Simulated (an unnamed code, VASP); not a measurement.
# Mo2C in two plane-wave programs

Wanted: the spread between two codes on one cell, functional and k mesh. The cell is taken from a series of runs on this material, whose earlier steps may have relaxed, scaled, displaced or heated it; both programs get it as it stands.

Main program and level: unnamed code; plane waves, with VASP 6.6.1 beside it; PBEsol.

## Step 1: The starting structure

The cell holds 3 atoms: 1 C and 2 Mo. Cell: a = 2.960 Å, b = 3.072 Å, c = 28.600 Å, α = 90.0°, β = 90.0°, γ = 118.8°. Vacuum lies along c.

## Step 2: unnamed code: zone-centre phonons, PBEsol

The unnamed code runs on its PAW soft_1 files.

Second derivatives magnify differences that forces hide, and they need a tight electronic threshold.

File input.yaml:

```yaml
crystal:
  lattice:
    - [2.959898927, 0.0, 0.0]
    - [-1.4799494635, 2.6915150465, 0.0]
    - [0.0, 0.0, 28.6]
  atoms:
    - { symbol: C, position: [0.0, 0.0, 0.3496503497] }
    - { symbol: Mo, position: [0.3352248404, 0.6704496807, 0.3885189632] }
    - { symbol: Mo, position: [0.6647751596, 0.3295503193, 0.3107817362] }
  periodic: [true, true, false]
kpoints:
  mp_grid: { grid: [18, 18, 1] }
hamiltonian:
  xc: pbesol
  pseudopotentials: { kind: paw, paw: { folder: soft_1 }, xc_functional: pbe }
scf:
  occupations: { method: methfessel_paxton, width: 0.2 }
output:
  eigenvalues: true
phonons:
  method: dfpt
```

The run is started by

```bash
$ dft run input.yaml --threads 4 --pin off --max-ram 16384MiB --backend cpu --events-out ev --progress --plain --runs-dir out
```

Numbers of over 12 decimals in the logs are rounded to 6 here.

What it wrote:

```text
Warning: crystal.symmetry: narrowed to the stabiliser of the run's FFT grids — unitary ops 4 → 2. A phonons.method: dfpt run fills in the rows of the dynamical matrix that it does not solve by its symmetry operations, which is exact only for operations that map its FFT grids onto themselves: filled in by any other, the frequencies could depend on the order in which like atoms are typed, or, by more than the grids' own error, on where the crystal sits among the grids' points. Excluded: 2 operations. The run can therefore solve more perturbations, solve them on more k-points, or both, and cost more. [rest of the remark cut]
Engine: dft, aarch64-unknown-linux-gnu
Pseudopotentials: kind: paw
Pseudopotential: C, paw, valence charge 4, recommended cutoff 420 eV (normal), soft_1/C.paw
Pseudopotential: Mo, paw, valence charge 14, recommended cutoff 420 eV (normal), soft_1/Mo.paw
Functional definition: PBEsol
  exchange = pbesol_x
  correlation = pbesol_c
Crystal: 3 atoms, lattice volume = 227.845 Å³
Basis set: ecut = 420 eV, 4415 PW (Γ), exchange–correlation on 48×48×384 points (8 copies of the dense FFT grid, shifted against one another)
Bands: 20, of which v1, the nominal top of the filled ones, is band 16 counted from 1 (15 counted from 0)
Symmetry: 4 space group operations
k-points: 91 of 324 (irreducible under 2 space group operations, time reversal used)
Non-local potential: C, projectors of the file, l = 0: 2, l = 1: 2, l = 2: 1
Non-local potential: Mo, projectors of the file, l = 0: 3, l = 1: 2, l = 2: 2, l = 3: 1
PAW form: soft (Blöchl's): semilocal exchange-correlation on the pseudo side does not see the compensation charge
PAW frozen core: C, regenerated for the run's functional, and the local potential with it (the file was generated under x = pbe(κ = 0.804, μ = 0.219515), c = pbe(β = 0.066725))
PAW frozen core: Mo, regenerated for the run's functional, and the local potential with it (the file was generated under x = pbe(κ = 0.804, μ = 0.219515), c = pbe(β = 0.066725))
PAW one-centre angular grid: C, 110 points (default); XC on 64 Gauss nodes
PAW one-centre angular grid: Mo, 590 points (default); XC on 64 Gauss nodes
Initial density: superposition of atomic densities (neutral atoms: chi_scale 0, normalization atom)
Initial wavefunctions: pseudopotential atomic-orbital guess
Functional: x = pbesol(κ = 0.804, μ = 0.123457), c = pbesol(β = 0.046)
SCF iter   1: F=—  HF=-10044.298700 eV  |F-HF|=—  |Δ(HF+E_count)|=         —  Δρ=7.01e-2  dr2=2.25e1  ethr=3.10e-3  ⟨swp⟩=11.7  Hψ=33056  notcnv=0
automatic band count: the SCF goes on with 24 bands, as 20 were too few: they end inside the smearing window of the response
preconditioner: auto → LDOS  [metal: Δε(μ)=0.002 eV  Ē_g=9.156 eV  σ=0.200 eV  W_gap=0.01  n_scr=16 (ndim 8)  ℏωp=9.8 eV  f_vac=0.752  D(μ)=3.60/eV (n_scr^D=14)  β→1.0]
SCF iter   2: F=—  HF=-10039.561777 eV  |F-HF|=—  |Δ(HF+E_count)|=    4.74e0  S|Δr|=    0.00e0  Δρ=2.95e-2  dr2=2.23e0  ethr=3.10e-3  ⟨swp⟩=5.2  Hψ=7499  notcnv=0  defer=186
SCF iter   3: F=—  HF=-10039.141179 eV  |F-HF|=—  |Δ(HF+E_count)|=   4.21e-1  S|Δr|=    0.00e0  Δρ=8.79e-3  dr2=3.23e-1  ethr=3.10e-3  ⟨swp⟩=4.2  Hψ=6573  notcnv=0  defer=189
SCF iter   4: F=—  HF=-10039.053289 eV  |F-HF|=—  |Δ(HF+E_count)|=   8.79e-2  S|Δr|=    0.00e0  Δρ=2.06e-3  dr2=1.11e-2  ethr=1.01e-3  ⟨swp⟩=3.6  Hψ=5395  notcnv=0  defer=187
SCF iter   5: F=—  HF=-10039.053089 eV  |F-HF|=—  |Δ(HF+E_count)|=   2.00e-4  S|Δr|=    0.00e0  Δρ=4.57e-4  dr2=7.54e-4  ethr=3.47e-5  ⟨swp⟩=3.6  Hψ=4613  notcnv=0  defer=187
SCF iter   6: F=—  HF=-10039.053248 eV  |F-HF|=—  |Δ(HF+E_count)|=   1.60e-4  S|Δr|=    0.00e0  Δρ=1.26e-4  dr2=8.27e-5  ethr=2.36e-6  ⟨swp⟩=3.2  Hψ=3651  notcnv=0  defer=187
SCF iter   7: F=—  HF=-10039.053270 eV  |F-HF|=—  |Δ(HF+E_count)|=   2.15e-5  S|Δr|=    0.00e0  Δρ=4.52e-5  dr2=1.23e-5  ethr=2.58e-7  ⟨swp⟩=3.3  Hψ=3759  notcnv=0  defer=187
SCF iter   8: F=—  HF=-10039.053269 eV  |F-HF|=—  |Δ(HF+E_count)|=   8.76e-7  S|Δr|=    0.00e0  Δρ=1.56e-5  dr2=1.29e-6  ethr=3.85e-8  ⟨swp⟩=3.7  Hψ=3978  notcnv=0  defer=187
SCF iter   9: F=—  HF=-10039.053405 eV  |F-HF|=—  |Δ(HF+E_count)|=   1.36e-4  S|Δr|=    0.00e0  Δρ=4.56e-6  dr2=5.23e-8  ethr=4.03e-9  ⟨swp⟩=3.9  Hψ=4571  notcnv=0  defer=187
SCF iter  10: F=—  HF=-10039.053405 eV  |F-HF|=—  |Δ(HF+E_count)|=   6.58e-8  S|Δr|=    0.00e0  Δρ=9.99e-7  dr2=2.33e-9  ethr=1.63e-10  ⟨swp⟩=4.0  Hψ=5046  notcnv=0  defer=187
SCF iter  11: F=—  HF=-10039.053405 eV  |F-HF|=—  |Δ(HF+E_count)|=   8.39e-9  S|Δr|=    0.00e0  Δρ=3.78e-7  dr2=3.23e-10  ethr=7.29e-12  ⟨swp⟩=3.7  Hψ=4854  notcnv=0  defer=187
SCF iter  12: F=—  HF=-10039.053405 eV  |F-HF|=—  |Δ(HF+E_count)|=   1.41e-9  S|Δr|=    0.00e0  Δρ=6.77e-8  dr2=2.91e-11  ethr=1.01e-12  ⟨swp⟩=3.8  Hψ=4715  notcnv=0  defer=187
SCF iter  13: F=-10039.053405 eV  HF=-10039.053405 eV  |F-HF|=7.28e-11  |Δ(HF+E_count)|=  4.82e-10  S|Δr|=    0.00e0  Δρ=1.67e-8  dr2=5.62e-13  ethr=1.00e-12  ⟨swp⟩=24.5  Hψ=20437  notcnv=0
SCF 1 converged in 13 iterations: F = -10039.053405 eV  dr2 = 5.62e-13
  greatest PAW one-centre occupation: 0.999 electrons in one spin orbital (limit 2), on the Mo atom at site 2 (counted from 0), in its partial waves of l = 0
DFPT response loops at Γ: preconditioner auto → none (partly filled bands, converged f_vac=0.756); β = 0.50; Broyden in place of MSR1
SCF converged after 13 iterations
Stability not checked: this state was not tested for a lower state beside it, because cold or Methfessel-Paxton smearing, or corrected tetrahedra, fill the levels in a way that the test cannot read (fill_not_monotonic; see scf.lower_state_search)
Free energy (F): -10039.053405 eV
Harris-Foulkes:  -10039.053405 eV  (|F-HF|=7.28e-11)
Internal energy: -10039.050018 eV  (E = F + TS)
E sigma→0 (E₀):  -10039.052558 eV
Entropy (-TS):   -0.003387 eV (-1.129 meV/atom)
Fermi energy:    -4.819672 eV
--- Per-component energies (eV) ---
  E_band       = -896.807451
  E_kinetic    = 929.624169
  E_local      = -69702.367464  (includes V_loc(G=0)·N_el)
  E_nonlocal   = 325.464124
  E_hartree    = 34186.644560
  E_xc         = -395.051233
  E_vxc        = -493.457465  (∫ρ·V_xc dr)
  E_paw        = -6404.723594  (= ΣΔE_a)
  E_vpaw       = -329.360092  (= ΣTr[D̂ρ^β])
  E_aug_tail   = 0.000115  (compensation charges beyond the density's cutoff)
  E_ewald      = 31020.919604
  E_core_change = 0.439700  (= ΣΔE_core)
  E_smearing   = -0.003387  (= −TS)
  E_closure    = 0.000000  (closes the sum)
  Σ components = -10039.053405   (vs F -10039.053405, Δ=0.00e0)
--- Band table (eV; the first three rows and the last of 91) ---
  k-point 0: bands = [... 12 lower, -6.8153, -6.4008, -6.1638, -5.6285, -5.6096, -4.9012, -4.6217, -3.5875, ... 4 higher]
  k-point 1: bands = [... 12 lower, -6.9412, -6.3989, -6.1144, -5.6912, -5.5418, -4.8819, -4.6336, -3.5291, ... 4 higher]
  k-point 2: bands = [... 12 lower, -7.2348, -6.4013, -5.9731, -5.8983, -5.4276, -4.7248, -4.6305, -3.3397, ... 4 higher]
  k-point 90: bands = [... 12 lower, -7.7985, -7.1255, -6.0476, -4.8245, -3.9725, -3.1754, -2.5361, -2.3214, ... 4 higher]
  ° read free of the cell's end (the report's vacuum.weakly_bound_levels)
--- Phonons (Γ-DFPT): 9 representative perturbations + reference, on 91 of 324 k-points (Σ response iterations 44) ---
  ASR residual: 3.016e-5 → 0.000e0 eV/Å²; symmetrization residual: 5.766e-6 eV/Å²
  The last average, over the group as it would stand without the narrowing to the FFT grids, took up to 4.542e-7 eV/Å² of the zone centre's force constants
  ASR residual per site (eV/Å²): 1.63e-5 2.90e-5 3.02e-5
  Γ frequencies (cm⁻¹): 0.00 0.00 0.00 159.14 184.26 251.86 559.74 660.44 684.34
  non-analytic LO–TO correction: not included (Born effective charges unavailable; polar crystals: no LO–TO splitting at Γ)
```

Wall time 1.8 min (4 threads of Arm Neoverse V2, shared host); peak memory 1.6 GiB.

Reading the cycles: dr2 is the Hartree energy of the density residual (eV), the measure of convergence; HF is the Harris–Foulkes estimate of the energy, which meets the free energy F at convergence.

(Continued in part 2 of 2.)

[Lines on the potential files, build, host, timing and source positions are cut from VASP's logs without a mark.]

[Logs are printed without paths, hosts, clocks, repeated set-up lines and the standing remarks that a program may print on its own settings, such as how far it seeks lower states.]

[Hosts, paths, dates, database ids (printed as entryN), source tags and the programs' standing remarks are cut or masked in the printed files.]

[VASP runs that did not converge can be left out without a line of their own.]
